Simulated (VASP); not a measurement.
These are HSE06 screened hybrid, VASP's PBE PAW potentials (set 64) (plane waves; VASP) values and carry that method's errors.

The input files of a VASP run:

File KPOINTS:
```
Automatic mesh
0
Gamma
1 1 1
0 0 0
```

**POSCAR**
```
Hf32HO63
1
   10.2706259136     0.0000000000    -0.0142666466
    0.0000000000    10.3806340934     0.0000000000
   -1.7810476476     0.0000000000    10.4743597843
Hf O H
32 63 1
Direct
  0.1379163469   0.2280020773   0.3530514186
  0.3615327883   0.2700972483   0.1444719402
  0.3659422304   0.4723703143   0.3931735081
  0.1372014977   0.0216111654   0.1036923984
  0.1372621677   0.2286520221   0.8538262872
  0.3613546323   0.2713360678   0.6469645720
  0.3616666421   0.4785879911   0.8964095334
  0.1365434398   0.0223777085   0.6042902344
  0.1332501922   0.7317990755   0.3479706029
  0.3622320138   0.7722689823   0.1469170790
  0.3625997541   0.9779060537   0.3971554585
  0.1380732405   0.5208460329   0.1036761381
  0.1373117465   0.7287831751   0.8537540448
  0.3652296041   0.7754330423   0.6526605545
  0.3600928654   0.9802554218   0.8975666010
  0.1337053194   0.5181108068   0.6062044667
  0.6401179728   0.2273644388   0.3533328866
  0.8614314796   0.2717449118   0.1459770852
  0.8620562232   0.4789770882   0.3957458799
  0.6377044282   0.0218075247   0.1031038377
  0.6374677068   0.2288105486   0.8538758737
  0.8598214188   0.2704555813   0.6471067032
  0.8616971809   0.4782606820   0.8961994683
  0.6382797442   0.0222668285   0.6039978816
  0.6383339742   0.7288883964   0.3536526061
  0.8592059950   0.7720294258   0.1442561701
  0.8606122281   0.9787417750   0.3961271809
  0.6377220418   0.5213964938   0.1032840539
  0.6391963091   0.7280354913   0.8539953147
  0.8611515956   0.7718486120   0.6463303349
  0.8614796478   0.9787312843   0.8963678053
  0.6383761379   0.5216763735   0.6036835976
  0.2257583395   0.3748201431   0.4894876836
  0.2750112566   0.1283653606   0.0101494448
  0.2760266128   0.1207743534   0.2606384325
  0.2254878353   0.3772776897   0.2383308463
  0.0339275156   0.1660621719   0.1735384675
  0.4676163425   0.3336129986   0.3251097468
  0.4658430419   0.4150494811   0.0761970032
  0.0347388487   0.0824538579   0.4222730014
  0.2240606930   0.3710529084   0.9892175587
  0.2740384536   0.1281164353   0.5105335817
  0.2749369847   0.1222239058   0.7605157349
  0.2229213868   0.3780791060   0.7399764155
  0.0330691332   0.1653451755   0.6725244034
  0.4652779899   0.3352521508   0.8263947577
  0.4653435442   0.4161333865   0.5759618288
  0.0335839344   0.0843374592   0.9230624349
  0.2281850392   0.8597895642   0.4915863299
  0.2758889011   0.6285761055   0.0115458479
  0.2750064449   0.6210540766   0.2676662570
  0.2236027861   0.8791860589   0.2398540037
  0.0330637239   0.6666578914   0.1702478886
  0.4661683533   0.8351368093   0.3269859623
  0.4655880650   0.9150000149   0.0766586270
  0.0421305178   0.5842767690   0.4255209103
  0.2235707247   0.8710842798   0.9903540984
  0.2754752551   0.6213305434   0.7561014271
  0.2240558393   0.8803529636   0.7411979241
  0.0334819843   0.6654758169   0.6732787113
  0.4665539959   0.8364863563   0.8271019730
  0.4658037512   0.9178736838   0.5785065935
  0.0347454545   0.5832086034   0.9223085558
  0.7248948868   0.3718875229   0.4889186078
  0.7752736977   0.1289419609   0.0101331146
  0.7763112626   0.1213672100   0.2602474512
  0.7249416571   0.3791921073   0.2400762195
  0.5344939314   0.1652719353   0.1731943473
  0.9666010593   0.3352710005   0.3276496805
  0.9660809470   0.4157958739   0.0769249159
  0.5338276050   0.0846852611   0.4229216464
  0.7241037265   0.3715356835   0.9896575104
  0.7758828276   0.1286498518   0.5099434659
  0.7752611210   0.1215869630   0.7601210980
  0.7234385970   0.3788931633   0.7393223126
  0.5338189376   0.1666986524   0.6728440932
  0.9649343451   0.3339342649   0.8265554466
  0.9647259127   0.4161428891   0.5782872688
  0.5329464447   0.0852078827   0.9232551705
  0.7237095530   0.8714435374   0.4898277114
  0.7750631330   0.6286666567   0.0095967467
  0.7768385810   0.6213706301   0.2604927275
  0.7231054319   0.8788398632   0.2393701664
  0.5336074032   0.6645969260   0.1742839115
  0.9638840639   0.8347131838   0.3248431586
  0.9647772729   0.9161673082   0.0769953572
  0.5318623531   0.5864242366   0.4246648823
  0.7234276845   0.8710496259   0.9892336006
  0.7759583176   0.6285446963   0.5097297042
  0.7747589760   0.6212951615   0.7598459993
  0.7238913993   0.8788254807   0.7395889865
  0.5319473265   0.6647187061   0.6732309972
  0.9655449126   0.8340633079   0.8271095992
  0.9659453016   0.9147594161   0.5760779227
  0.5330103066   0.5857050742   0.9234245004
  0.2777847098   0.6244682044   0.5162197098
```

### INCAR
```
SYSTEM  =  Hf32HO63
PREC  =  Normal; ENCUT  =  400; LREAL  =  Auto
LASPH  =  .True.; ISYM  =  0; NELECT  =  506.0
EDIFF  =  1E-5; NELM  =  50; NELMIN  =  4
ALGO  =  Normal; LMAXMIX  =  6
ISMEAR  =  0; SIGMA  =  0.05
GGA  =  PE; LHFCALC  =  .True.; AEXX  =  0.25
HFSCREEN  =  0.2; PRECFOCK  =  Fast
ISIF  =  0
LWAVE  =  .False.; LCHARG  =  .False.
```

POTCAR, in this order: Hf O H (PBE.64 set). Program: vasp_gam. Read from the step before: WAVECAR.

What VASP printed:

**OSZICAR**
```
       N       E                     dE             d eps       ncg     rms          rms(c)
DAV:   1    -0.116946314205E+04   -0.11695E+04   -0.41751E+01   624   0.115E+01    0.269E+01
DAV:   2    -0.116941153019E+04    0.51612E-01   -0.17198E+00   816   0.212E+00    0.217E+01
DAV:   3    -0.116929068115E+04    0.12085E+00   -0.44724E-01   672   0.956E-01    0.143E+01
DAV:   4    -0.116926681094E+04    0.23870E-01   -0.45617E-02   688   0.375E-01    0.893E+00
DAV:   5    -0.116925794221E+04    0.88687E-02   -0.12815E-02   704   0.226E-01    0.546E+00
DAV:   6    -0.116925620896E+04    0.17333E-02   -0.31251E-03   680   0.110E-01    0.335E+00
DAV:   7    -0.116925583342E+04    0.37554E-03   -0.79191E-04   776   0.501E-02    0.207E+00
DAV:   8    -0.116925583651E+04   -0.30831E-05   -0.26474E-04   744   0.315E-02    0.127E+00
DAV:   9    -0.116925589183E+04   -0.55320E-04   -0.47434E-05   656   0.144E-02    0.773E-01
DAV:  10    -0.116925593783E+04   -0.46003E-04   -0.15561E-05   408   0.930E-03    0.467E-01
DAV:  11    -0.116925597002E+04   -0.32192E-04   -0.77572E-06   376   0.557E-03    0.284E-01
DAV:  12    -0.116925599026E+04   -0.20238E-04   -0.22396E-06   384   0.299E-03    0.174E-01
DAV:  13    -0.116925600275E+04   -0.12494E-04   -0.12709E-06   352   0.232E-03    0.106E-01
DAV:  14    -0.116925601033E+04   -0.75717E-05   -0.50989E-07   352   0.140E-03
   1 F= -.11692560E+04 E0= -.11692560E+04  d E =-.221917E-19
```

File OUTCAR:
```
------------------------ aborting loop because EDIFF is reached ----------------------------------------
  volume of cell :     1116.47
      direct lattice vectors                 reciprocal lattice vectors
    10.270625914  0.000000000 -0.014266647     0.097388052  0.000000000  0.016559748
     0.000000000 10.380634093  0.000000000     0.000000000  0.096333229  0.000000000
    -1.781047648  0.000000000 10.474359784     0.000132648  0.000000000  0.095493784
 POSITION                                       TOTAL-FORCE (eV/Angst)
 -----------------------------------------------------------------------------------
      0.78769      2.36681      3.69602        -0.209348     -0.055698     -0.130022
      3.45586      2.80378      1.50809         0.207176      0.023724      0.086155
      3.05820      4.90350      4.11302         0.319407     -0.203721      0.004283
      1.22446      0.22434      1.08415        -0.204006      0.039544     -0.113884
     -0.11094      2.37355      8.94133        -0.197462     -0.025703     -0.103126
      2.55906      2.81664      6.77138         0.206498      0.024341      0.120798
      2.11799      4.96805      9.38416         0.213675     -0.048692      0.125422
      0.32612      0.23229      6.32761        -0.229494      0.078498     -0.065528
      0.74881      7.59654      3.64287        -0.299949      0.044065     -0.231964
      3.45868      8.01664      1.53369         0.236228      0.040181      0.076149
      3.01677     10.15128      4.15478         0.252275     -0.013507      0.078098
      1.23345      5.40671      1.08397        -0.218020      0.003881     -0.144223
     -0.11030      7.56523      8.94057        -0.235252     -0.013212     -0.079798
      2.58872      8.04949      6.83099         0.271730      0.180846      0.261760
      2.09977     10.17567      9.39630         0.195294     -0.005225      0.100404
      0.29356      5.37832      6.34770        -0.369558     -0.089579     -0.001428
      5.94511      2.36019      3.69180        -0.184853     -0.019598     -0.105264
      8.58745      2.82088      1.51673         0.196624      0.013827      0.088998
      8.14901      4.97209      4.13289         0.106866     -0.083703      0.073038
      6.36599      0.22638      1.07085        -0.195640      0.040727     -0.104364
      5.02640      2.37520      8.93471        -0.187608     -0.033292     -0.103749
      7.67838      2.80750      6.76576         0.186559      0.040558      0.108544
      7.25400      4.96465      9.37482         0.194183     -0.025921      0.096038
      5.47978      0.23114      6.31739        -0.193582      0.032123     -0.089768
      5.92622      7.56632      3.69518        -0.184958     -0.016734     -0.111680
      8.56766      8.01415      1.49873         0.185695      0.036736      0.078680
      8.13350     10.15996      4.13690         0.180932     -0.010680      0.092426
      6.36585      5.41243      1.07274        -0.185533      0.020176     -0.094317
      5.04394      7.55747      8.93593        -0.180555     -0.024772     -0.067717
      7.69342      8.01228      6.75761         0.177016      0.040091      0.104315
      7.25146     10.15985      9.37659         0.189046     -0.016724      0.099590
      5.48133      5.41533      6.31409        -0.168762      0.000849     -0.096893
      1.44688      3.89087      5.12385         0.129302      0.014048      0.002032
      2.80646      1.33251      0.10239        -0.118695      0.011049      0.003015
      2.37076      1.25371      2.72608        -0.141477     -0.011397      0.004479
      1.89142      3.91638      2.49315         0.139142      0.024166      0.009819
      0.03938      1.72383      1.81722         0.052341      0.022518      0.079799
      4.22368      3.46311      3.39865        -0.102603      0.052639     -0.035746
      4.64879      4.30848      0.79147        -0.055345      0.018554     -0.078880
     -0.39530      0.85592      4.42254         0.044077     -0.014646      0.089264
      0.53940      3.85176     10.35822         0.134569     -0.016207      0.005269
      1.90526      1.32993      5.34360        -0.135235      0.003032     -0.001234
      1.46926      1.26876      7.96199        -0.131701     -0.010519     -0.001221
      0.97161      3.92470      7.74760         0.125934      0.025797     -0.015788
     -0.85816      1.71639      7.04379         0.063441      0.001434      0.068882
      3.30685      3.48013      8.64932        -0.052801     -0.016881     -0.083046
      3.75355      4.31973      6.02619        -0.055886      0.026923     -0.106129
     -1.29909      0.87548      9.66801         0.047520     -0.019712      0.071528
      1.46806      8.92516      5.14580         0.120984     -0.022779     -0.018265
      2.81299      6.52502      0.11700        -0.140152      0.011577      0.009380
      2.34776      6.44694      2.79971        -0.142937     -0.017072      0.049515
      1.86935      9.12651      2.50913         0.119682     -0.008929      0.018657
      0.03637      6.92033      1.78277         0.067250      0.021242      0.120853
      4.20546      8.66925      3.41832        -0.061707     -0.019341     -0.071668
      4.64535      9.49828      0.79631        -0.067675      0.015747     -0.068793
     -0.32517      6.06516      4.45646         0.112930      0.024490      0.091480
      0.53234      9.04241     10.37014         0.141262     -0.013069      0.001299
      1.48265      6.44981      7.91575        -0.127800     -0.006319     -0.020721
      0.98108      9.13862      7.76038         0.149534      0.005199     -0.004489
     -0.85526      6.90806      7.05169         0.058474     -0.001203      0.064338
      3.31869      8.68326      8.65671        -0.076615     -0.058125     -0.133804
      3.75375      9.52811      6.05284        -0.060457     -0.018103     -0.080012
     -1.28582      6.05408      9.66010         0.051537     -0.004814      0.076815
      6.57434      3.86043      5.11077         0.127647     -0.009787     -0.000691
      7.94450      1.33850      0.09508        -0.138538      0.011305     -0.002788
      7.50969      1.25987      2.71485        -0.139281     -0.014238      0.009882
      7.01802      3.93625      2.50430         0.136405      0.013468     -0.005425
      5.18112      1.71563      1.80647         0.050147      0.006550      0.066930
      9.34404      3.48033      3.41813        -0.045423     -0.013481     -0.065105
      9.78525      4.31622      0.79196        -0.044348      0.023768     -0.073120
      4.72950      0.87909      4.42222         0.033256     -0.034278      0.080974
      5.67437      3.85678     10.35570         0.136371     -0.012744     -0.001879
      7.06057      1.33547      5.33026        -0.138076      0.012749     -0.002585
      6.60861      1.26215      7.95072        -0.137597     -0.004716     -0.013316
      6.11340      3.93315      7.73361         0.139333      0.016161     -0.004196
      4.28429      1.73044      7.04000         0.033892      0.013281      0.080628
      8.43835      3.46645      8.64387        -0.046015     -0.013014     -0.070980
      8.87838      4.31983      6.04343         0.023522      0.054248     -0.078058
      3.82933      0.88451      9.66290         0.040814     -0.021272      0.079038
      6.56054      9.04614      5.12031         0.142683     -0.015468     -0.006099
      7.94329      6.52596      0.08946        -0.134169      0.025576     -0.003180
      7.51467      6.45022      2.71741        -0.133251     -0.010163      0.008303
      7.00042      9.12292      2.49693         0.139832      0.006615     -0.000796
      5.17007      6.89894      1.81790         0.042004      0.031739      0.079018
      9.32113      8.66485      3.38877         0.004567     -0.054945     -0.067892
      9.77173      9.51040      0.79271        -0.046709      0.017519     -0.079237
      4.70621      6.08746      4.44050         0.028421     -0.055026      0.070121
      5.66818      9.04205     10.35127         0.141955     -0.021615      0.002777
      7.06172      6.52469      5.32802        -0.133888      0.016472     -0.005779
      6.60394      6.44944      7.94785        -0.137649     -0.009453     -0.002793
      6.11757      9.12277      7.73639         0.136077      0.014763     -0.005563
      4.26438      6.90020      7.04407         0.011106      0.054099      0.062748
      8.44363      8.65811      8.64967        -0.039330     -0.021108     -0.077261
      8.89484      9.49578      6.02027        -0.039423      0.035811     -0.071940
      3.82969      6.07999      9.66468         0.044048     -0.028213      0.067350
      1.93361      6.48238      5.40311        -0.019901     -0.007308      0.033314
 -----------------------------------------------------------------------------------
    total drift:                                0.183133     -0.017271     -0.040297
  FREE ENERGIE OF THE ION-ELECTRON SYSTEM (eV)
  ---------------------------------------------------
  free  energy   TOTEN  =     -1169.2560103254 eV

...
```
(Selected blocks of OUTCAR.)

OUTCAR:
```
 val. band max:        2.1498591038   @ k =   0.0000   0.0000   0.0000

 cond. band min:       7.6214339603   @ k =   0.0000   0.0000   0.0000


 Fermi energy:         2.4726844121

 k-point     1 :       0.0000    0.0000    0.0000
  band No.  band energies     occupation
      1     -17.5951      2.00000
      2     -17.1149      2.00000
      3     -16.9092      2.00000
      4     -16.8916      2.00000
      5     -16.8682      2.00000
      6     -16.8381      2.00000
      7     -16.7475      2.00000
      8     -16.7339      2.00000
      9     -16.7208      2.00000
     10     -16.7141      2.00000
     11     -16.7087      2.00000
     12     -16.6621      2.00000
     13     -16.5689      2.00000
     14     -16.5356      2.00000
     15     -16.4830      2.00000
     16     -16.4612      2.00000
     17     -16.4027      2.00000
     18     -16.3752      2.00000
     19     -16.2699      2.00000
     20     -16.2631      2.00000
     21     -16.2401      2.00000
     22     -16.2233      2.00000
     23     -16.1890      2.00000
     24     -16.1442      2.00000
     25     -16.1359      2.00000
     26     -16.1166      2.00000
     27     -16.1082      2.00000
     28     -16.0969      2.00000
     29     -16.0923      2.00000
     30     -16.0758      2.00000
     31     -16.0684      2.00000
     32     -16.0443      2.00000
     33     -15.9792      2.00000
     34     -15.9592      2.00000
     35     -15.8978      2.00000
     36     -15.8864      2.00000
     37     -15.8128      2.00000
     38     -15.7829      2.00000
     39     -15.7602      2.00000
     40     -15.7442      2.00000
     41     -15.7305      2.00000
     42     -15.7039      2.00000
     43     -15.6722      2.00000
     44     -15.6450      2.00000
     45     -15.6416      2.00000
     46     -15.6290      2.00000
     47     -15.6196      2.00000
     48     -15.5954      2.00000
     49     -15.5889      2.00000
     50     -15.5829      2.00000
     51     -15.5780      2.00000
...
```

The cell is charged, with a uniform compensating background. The supercell is sampled at Γ alone, which is coarse: total energies, pressure and levels can be off, energies of defects by several tenths of an eV. Unless said otherwise, spin-orbit coupling is left out, though it shifts the bands of the heavy elements here.

The cell is a supercell of monoclinic HfO2 (P2_1/c), the stable phase at ambient conditions, with one oxygen replaced by hydrogen (H_O4), charge +1. The cell's shape comes from a PBE relaxation. The run is not spin-polarised, so no state with unpaired spins was tried.
